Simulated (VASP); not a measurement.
Consider the following.

```xyz
2
Lattice="3.1737 0.0000 0.0000 0.0000 3.1737 0.0000 0.0000 0.0000 3.1737" Properties=species:S:1:pos:R:3 pbc="T T T"
Sc     1.5868     1.5868     1.5868
Co     0.0000     0.0000     0.0000
```

These are r2SCAN meta-GGA, VASP's PBE PAW potentials (set 64) (plane waves; VASP) values and carry that method's errors. Settings: 480 eV cut-off, 10×10×10 Γ-centred mesh, first-order Methfessel-Paxton smearing of 0.10 eV, potentials Sc_sv Co.

The run has a spin-polarised start.

Estimate the cell moment, energy per atom (σ→0), pressure, band gap (on the k-mesh) with the smallest direct gap where there is one.

```json
{
 "band gap (on the k-mesh)": "none (metal, semimetal or under 0.01 eV)",
 "cell_moment": "0.20 μB",
 "energy per atom (σ→0)": "-1216.0 kJ/mol of atoms",
 "pressure": "-2.85 GPa"
}
```

Give the moment on each site (PAW-sphere projection).

```json
[
 {"site": "Sc1", "moment (μB)": "-0.51"},
 {"site": "Co2", "moment (μB)": "1.14"}
]
```

Total energies compare only between runs with the same potentials, cut-off and functional.

The structure comes from a computed database's ScCo entry (Pm-3m); how it stands against other phases isn't given here. This cell was strained or had an atom moved on purpose.
